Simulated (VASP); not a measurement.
A VASP calculation is set up with these files.

### KPOINTS
```
Automatic mesh
0
Gamma
3 3 3
0 0 0
```

INCAR:
```
SYSTEM = Na2S
PREC = Accurate
ENCUT = 400
EDIFF = 1E-6
NELM = 100
ALGO = Normal
LREAL = .FALSE.
LASPH = .TRUE.
ISMEAR = 0
SIGMA = 0.05
GGA = PE
LWAVE = .FALSE.
LCHARG = .FALSE.
ISIF = 2
```

File POSCAR:
```
Na2S
1
    0.0000000000     6.3029053800     6.3029053800
    6.3029053800     0.0000000000     6.3029053800
    6.3029053800     6.3029053800     0.0000000000
Na S
2 1
Direct
  0.2500000000   0.2500000000   0.2500000000
  0.7500000000   0.7500000000   0.7500000000
  0.0000000000   0.0000000000   0.0000000000
```

POTCAR, in this order: Na_pv S (PBE.64 set). Program: vasp_std.

Output of the run:

File standard output:
```
 POSCAR found type information on POSCAR NaS
 POSCAR found :  2 types and       3 ions
 Reading from existing POTCAR
 Reading from existing POTCAR
 LDA part: xc-table for (Slater+PW92), standard interpolation
 POSCAR, INCAR and KPOINTS ok, starting setup
 WAVECAR not read
 entering main loop
       N       E                     dE             d eps       ncg     rms          rms(c)
DAV:   1     0.857192691907E+02    0.85719E+02   -0.70671E+03   144   0.758E+02
DAV:   2     0.673422654139E+01   -0.78985E+02   -0.77304E+02   148   0.238E+02
DAV:   3    -0.806599750193E+01   -0.14800E+02   -0.14775E+02   118   0.653E+01
DAV:   4    -0.860851593533E+01   -0.54252E+00   -0.54246E+00   118   0.138E+01
DAV:   5    -0.861871137986E+01   -0.10195E-01   -0.10195E-01   146   0.232E+00    0.561E+00
DAV:   6    -0.389425684768E+01    0.47245E+01   -0.80171E+00   112   0.796E+00    0.392E+00
DAV:   7    -0.404662135813E+01   -0.15236E+00   -0.87883E+00   174   0.358E+00    0.643E+00
DAV:   8    -0.550233921125E+01   -0.14557E+01   -0.29643E+01   120   0.803E+00    0.402E+00
DAV:   9    -0.456123892107E+01    0.94110E+00   -0.58121E-01   118   0.297E+00    0.352E+00
DAV:  10    -0.578034319774E+01   -0.12191E+01   -0.48955E-01   130   0.186E+00    0.438E+00
DAV:  11    -0.639488633208E+01   -0.61454E+00   -0.76787E-02   126   0.788E-01    0.468E+00
DAV:  12    -0.328710777992E+01    0.31078E+01   -0.57965E+00   118   0.525E+00    0.106E+00
DAV:  13    -0.464563079456E+01   -0.13585E+01   -0.47903E+00   150   0.447E+00    0.344E+00
DAV:  14    -0.334660227722E+01    0.12990E+01   -0.13889E+00   138   0.289E+00    0.113E+00
DAV:  15    -0.338478756461E+01   -0.38185E-01   -0.84883E-01   168   0.133E+00    0.169E+00
DAV:  16    -0.358347691646E+01   -0.19869E+00   -0.20715E+00   144   0.221E+00    0.215E+00
DAV:  17    -0.332464677341E+01    0.25883E+00   -0.32208E-01   118   0.136E+00    0.609E-01
DAV:  18    -0.331703552162E+01    0.76113E-02   -0.10094E-01   160   0.561E-01    0.339E-01
DAV:  19    -0.334769873726E+01   -0.30663E-01   -0.17204E-01   134   0.630E-01    0.956E-01
DAV:  20    -0.332809646874E+01    0.19602E-01   -0.15057E-02   136   0.296E-01    0.601E-01
DAV:  21    -0.331732136719E+01    0.10775E-01   -0.12186E-02   168   0.189E-01    0.268E-01
DAV:  22    -0.332246168281E+01   -0.51403E-02   -0.38101E-03   132   0.997E-02    0.453E-01
DAV:  23    -0.331546796317E+01    0.69937E-02   -0.91013E-03   138   0.156E-01    0.159E-01
DAV:  24    -0.331502478080E+01    0.44318E-03   -0.40569E-04   130   0.566E-02    0.110E-01
DAV:  25    -0.331479516381E+01    0.22962E-03   -0.35283E-03   154   0.918E-02    0.819E-02
DAV:  26    -0.331472478319E+01    0.70381E-04   -0.88727E-05   130   0.305E-02    0.665E-02
DAV:  27    -0.331467583833E+01    0.48945E-04   -0.22162E-05   156   0.104E-02    0.516E-02
DAV:  28    -0.331464088281E+01    0.34956E-04   -0.17659E-05   160   0.745E-03    0.386E-02
DAV:  29    -0.331459681141E+01    0.44071E-04   -0.67956E-05   150   0.118E-02    0.127E-02
DAV:  30    -0.331459651015E+01    0.30126E-06   -0.15153E-06   110   0.401E-03
   1 F= -.33145965E+01 E0= -.33115552E+01  d E =-.608267E-02
```

File OUTCAR:
```
------------------------ aborting loop because EDIFF is reached ----------------------------------------
  FORCE on cell =-STRESS in cart. coord.  units (eV):
  Direction    XX          YY          ZZ          XY          YZ          ZX
  --------------------------------------------------------------------------------------
  Total       -2.9207560     -2.9207560     -2.9207560      0.0000000      0.0000000     -0.0000000
  in kB       -9.3444448     -9.3444448     -9.3444448      0.0000000      0.0000000     -0.0000000
  external PRESSURE =      -9.3444448 kB  Pullay stress =       0.0000000 kB
  volume of cell :      500.79
      direct lattice vectors                 reciprocal lattice vectors
     0.000000000  6.302905380  6.302905380    -0.079328495  0.079328495  0.079328495
     6.302905380  0.000000000  6.302905380     0.079328495 -0.079328495  0.079328495
     6.302905380  6.302905380  0.000000000     0.079328495  0.079328495 -0.079328495
 POSITION                                       TOTAL-FORCE (eV/Angst)
 -----------------------------------------------------------------------------------
      3.15145      3.15145      3.15145         0.000000      0.000000      0.000000
      9.45436      9.45436      9.45436        -0.000000     -0.000000     -0.000000
      0.00000      0.00000      0.00000        -0.000000     -0.000000     -0.000000
 -----------------------------------------------------------------------------------
    total drift:                               -0.000000      0.000000      0.000000
  FREE ENERGIE OF THE ION-ELECTRON SYSTEM (eV)
  ---------------------------------------------------
  free  energy   TOTEN  =        -3.3145965101 eV

  energy  without entropy=       -3.3085138361  energy(sigma->0) =       -3.31155517
```
(Selected blocks of OUTCAR.)

### Question
The run ends quietly. Is anything wrong with it?

### Answer
The cause: the lattice was typed in bohr, and VASP reads ångström. The run ends without an error. Against the sound run, the energy per atom (σ→0) rises by 2.217 eV/atom; the pressure goes up by 0.41 GPa; the band gap falls by 2.30 eV; the volume goes up by 570 %. To mend it, correct POSCAR, correct KPOINTS.
POSCAR:
```
Na2S
1
    0.0000000000     3.3354000000     3.3354000000
    3.3354000000     0.0000000000     3.3354000000
    3.3354000000     3.3354000000     0.0000000000
Na S
2 1
Direct
  0.2500000000   0.2500000000   0.2500000000
  0.7500000000   0.7500000000   0.7500000000
  0.0000000000   0.0000000000   0.0000000000
```
**KPOINTS**
```
Automatic mesh
0
Gamma
5 5 5
0 0 0
```
The mended run (PBE GGA, plane waves, VASP's PBE PAW potentials (set 64)) converges, and its OSZICAR ends with
```
   1 F= -.99630992E+01 E0= -.99630992E+01  d E =-.258291E-16
```

The compound is Na2S in the antifluorite structure. The cell was not relaxed at this level.
